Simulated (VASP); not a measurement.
VASP runs on Y₃TlC (space group Pm-3m) share one base input (LDA (Ceperley-Alder, Perdew-Zunger), plane waves, VASP's LDA PAW potentials (set 64)) and change the settings named in each case.

KPOINTS:
```
Automatic mesh
0
Gamma
6 6 6
0 0 0
```

INCAR:
```
# general
SYSTEM  = Y3TlC
PREC    = Accurate
ENCUT   = 400
LREAL   = .FALSE.
LASPH   = .TRUE.

# electronic loop
EDIFF   = 1E-6
NELM    = 100
ALGO    = Normal
LMAXMIX = 4

# smearing
ISMEAR  = -1
SIGMA   = 0.136

# ions
ISIF    = 2

# output
LWAVE   = .FALSE.
LCHARG  = .FALSE.
```

POSCAR:
```
Y3TlC
1
    4.9097300000     0.0000000000     0.0000000000
    0.0000000000     4.9097300000     0.0000000000
    0.0000000000     0.0000000000     4.9097300000
Y Tl C
3 1 1
Direct
  0.0000000000   0.5000000000   0.5000000000
  0.5000000000   0.0000000000   0.5000000000
  0.5000000000   0.5000000000   0.0000000000
  0.0000000000   0.0000000000   0.0000000000
  0.5000000000   0.5000000000   0.5000000000
```

POTCAR, in this order: Y_sv Tl_d C (LDA.64 set). Program: vasp_std.

```
change                                                                                                                                                  E(σ→0) (eV/atom)  pressure (GPa)  −TS (eV)
------------------------------------------------------------------------------------------------------------------------------------------------------  ----------------  --------------  --------
base run                                                                                                                                                         -7.3378           -4.77   -0.1059
GGA = PS, POTCAR Y_sv Tl_d C (PBE.64 set)                                                                                                                        -7.0990           -2.61   -0.1009
GGA_COMPAT = .FALSE., LNONCOLLINEAR = .TRUE., LSORBIT = .TRUE., MAGMOM = 0.0 0.0 0.0 0.0 0.0 0.0 0.0 0.0 0.0 0.0 0.0 0.0 0.0 0.0 0.0, program vasp_ncl           -7.4406           -4.97   -0.1120
KPOINTS 3×3×3 Γ-centred mesh                                                                                                                                     -7.3334           -4.77   -0.1280
```
 Energies of different potentials or functionals have different zeros.  Unless said otherwise, spin-orbit coupling is left out, though it shifts the bands of the heavy elements here. At 400 eV the pressure can carry a Pulay error.

Left out are runs that ran out of time, are held back, or changed the cell or the kind of run, fixed moments of cells without a moment, rows past the twelfth, gaps on odd meshes, pressures of charged cells and columns that move by less than the noise.

The structure comes from a computed database's Y3TlC entry (Pm-3m); how it stands against other phases isn't given here. The cell was not relaxed at this level.
